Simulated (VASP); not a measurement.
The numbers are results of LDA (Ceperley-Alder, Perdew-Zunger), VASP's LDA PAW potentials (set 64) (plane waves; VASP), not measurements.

VASP ran on this input.

KPOINTS:
```
Automatic mesh
0
Gamma
9 9 9
0 0 0
```

File POSCAR:
```
HgTe
1.0
  0.0000000000   3.2241344810   3.2241344810
  3.2241344810   0.0000000000   3.2241344810
  3.2241344810   3.2241344810   0.0000000000
Hg Te
1 1
Cartesian
  0.0000000000   0.0000000000   0.0000000000
  1.6120672405   1.6120672405   1.6120672405
```

### INCAR
```
ALGO=Normal
EDIFF=1E-6
EDIFFG=-0.01
ENCUT=400
IBRION=2
ISIF=3
ISMEAR=1
LASPH=.TRUE.
LCHARG=.FALSE.
LMAXMIX=6
LREAL=.FALSE.
LWAVE=.FALSE.
NELM=100
NSW=60
PREC=Accurate
SIGMA=0.1
SYSTEM=HgTe
```

POTCAR, in this order: Hg Te (LDA.64 set). Program: vasp_std.

Output of the run:

OUTCAR:
```
 ion  position               nearest neighbor table
   1  0.000  0.000  0.000-   2 2.79   2 2.79   2 2.79   2 2.79
   2  0.250  0.250  0.250-   1 2.79   1 2.79   1 2.79   1 2.79
  LATTYP: Found a face centered cubic cell.
 ALAT       =     6.4482689620
 Subroutine PRICEL returns:
 Original cell was already a primitive cell.
 Subroutine GETGRP returns: Found 24 space group operations
The static configuration has the point symmetry T_d .
The dynamic configuration has the point symmetry T_d .
 Subroutine INISYM returns: Found 24 space group operations
 Subroutine IBZKPT returns following result:
 Found     35 irreducible k-points:

 Following reciprocal coordinates:
            Coordinates               Weight
  0.000000  0.000000  0.000000      1.000000
  0.111111  0.000000  0.000000      8.000000
  0.222222  0.000000  0.000000      8.000000
  0.333333  0.000000  0.000000      8.000000
  0.444444  0.000000  0.000000      8.000000
  0.111111  0.111111  0.000000      6.000000
  0.222222  0.111111  0.000000     24.000000
  0.333333  0.111111  0.000000     24.000000
  0.444444  0.111111  0.000000     24.000000
...
```

File OSZICAR:
```
       N       E                     dE             d eps       ncg     rms          rms(c)
DAV:   1     0.913606095645E+02    0.91361E+02   -0.71205E+03   942   0.966E+02
DAV:   2    -0.178611398431E+01   -0.93147E+02   -0.88856E+02  1025   0.244E+02
DAV:   3    -0.523279139746E+01   -0.34467E+01   -0.34354E+01  1100   0.498E+01
DAV:   4    -0.526731384611E+01   -0.34522E-01   -0.34519E-01  1267   0.445E+00
DAV:   5    -0.526741242261E+01   -0.98576E-04   -0.98576E-04  1090   0.218E-01    0.809E+00
DAV:   6    -0.505426655598E+01    0.21315E+00   -0.50725E-01  1035   0.107E+01    0.636E+00
DAV:   7    -0.504050144606E+01    0.13765E-01   -0.10777E-01  1005   0.263E+00    0.222E+00
DAV:   8    -0.503775031503E+01    0.27511E-02   -0.11869E-02   935   0.150E+00    0.601E-01
DAV:   9    -0.503739612929E+01    0.35419E-03   -0.83454E-04  1035   0.351E-01    0.145E-01
DAV:  10    -0.503738779446E+01    0.83348E-05   -0.72569E-05  1050   0.887E-02    0.568E-02
DAV:  11    -0.503738957811E+01   -0.17837E-05   -0.20686E-05  1050   0.493E-02    0.326E-02
DAV:  12    -0.503738833239E+01    0.12457E-05   -0.36882E-06   945   0.207E-02    0.145E-02
DAV:  13    -0.503738834830E+01   -0.15914E-07   -0.23321E-07   490   0.342E-03
   1 F= -.50373883E+01 E0= -.50374576E+01  d E =-.503739E+01
```

**OUTCAR**
```
------------------------ aborting loop because EDIFF is reached ----------------------------------------
  FORCE on cell =-STRESS in cart. coord.  units (eV):
  Direction    XX          YY          ZZ          XY          YZ          ZX
  --------------------------------------------------------------------------------------
  Total       -0.0175052     -0.0175052     -0.0175052     -0.0000000      0.0000000      0.0000000
  in kB       -0.4184148     -0.4184148     -0.4184148     -0.0000000      0.0000000      0.0000000
  external PRESSURE =      -0.4184148 kB  Pullay stress =       0.0000000 kB
  volume of cell :       67.03
      direct lattice vectors                 reciprocal lattice vectors
     0.000000000  3.224134481  3.224134481    -0.155080380  0.155080380  0.155080380
     3.224134481  0.000000000  3.224134481     0.155080380 -0.155080380  0.155080380
     3.224134481  3.224134481  0.000000000     0.155080380  0.155080380 -0.155080380
 POSITION                                       TOTAL-FORCE (eV/Angst)
 -----------------------------------------------------------------------------------
      0.00000      0.00000      0.00000         0.000000      0.000000      0.000000
      1.61207      1.61207      1.61207        -0.000000     -0.000000     -0.000000
 -----------------------------------------------------------------------------------
    total drift:                                0.000000      0.000000      0.000000
  FREE ENERGIE OF THE ION-ELECTRON SYSTEM (eV)
  ---------------------------------------------------
  free  energy   TOTEN  =        -5.0373883483 eV

  energy  without entropy=       -5.0375959762  energy(sigma->0) =       -5.03745756

 reached required accuracy - stopping structural energy minimisation
```
(Selected blocks of OUTCAR.)

### OUTCAR
```
 val. band max:        2.8359399282   @ k =   0.1111   0.0000   0.0000

 cond. band min:       2.9813262272   @ k =   0.0000   0.0000   0.0000


 Fermi energy:         2.9766206303

 k-point     1 :       0.0000    0.0000    0.0000
  band No.  band energies     occupation
      1      -9.1125      2.00000
      2      -4.4360      2.00000
      3      -4.4360      2.00000
      4      -4.4360      2.00000
      5      -3.8941      2.00000
      6      -3.8941      2.00000
      7       2.1312      2.00000
      8       2.9813      0.92045
      9       2.9813      0.92045
     10       2.9813      0.92045
     11       7.1258      0.00000
     12       7.1258      0.00000
     13       7.1258      0.00000

 k-point     2 :       0.1111    0.0000    0.0000
  band No.  band energies     occupation
      1      -9.0499      2.00000
      2      -4.4185      2.00000
      3      -4.4185      2.00000
      4      -4.4153      2.00000
      5      -3.8961      2.00000
      6      -3.8961      2.00000
      7       1.2182      2.00000
      8       2.8359      2.06304
      9       2.8359      2.06304
     10       3.5241     -0.00000
     11       7.0029      0.00000
     12       7.3172      0.00000
     13       7.3172      0.00000

 k-point     3 :       0.2222    0.0000    0.0000
  band No.  band energies     occupation
      1      -8.8850      2.00000
      2      -4.3766      2.00000
      3      -4.3766      2.00000
      4      -4.3244      2.00000
      5      -3.8969      2.00000
      6      -3.8969      2.00000
      7      -0.1289      2.00000
      8       2.5104      2.00000
      9       2.5104      2.00000
     10       3.7701     -0.00000
     11       7.5015      0.00000
     12       7.6892      0.00000
     13       7.6892      0.00000

 k-point     4 :       0.3333    0.0000    0.0000
  band No.  band energies     occupation
      1      -8.6855      2.00000
      2      -4.3353      2.00000
      3      -4.3353      2.00000
...
```

Unless said otherwise, spin-orbit coupling is left out, though it shifts the bands of the heavy elements here.

The compound is HgTe in the zinc blende structure. It was relaxed first. The start is the result of an earlier pass. The band edges printed in OUTCAR don't mark a real gap: the threefold level at Γ is partly filled, so HgTe has no gap here, and the spacing between the two edges comes from the k-mesh.
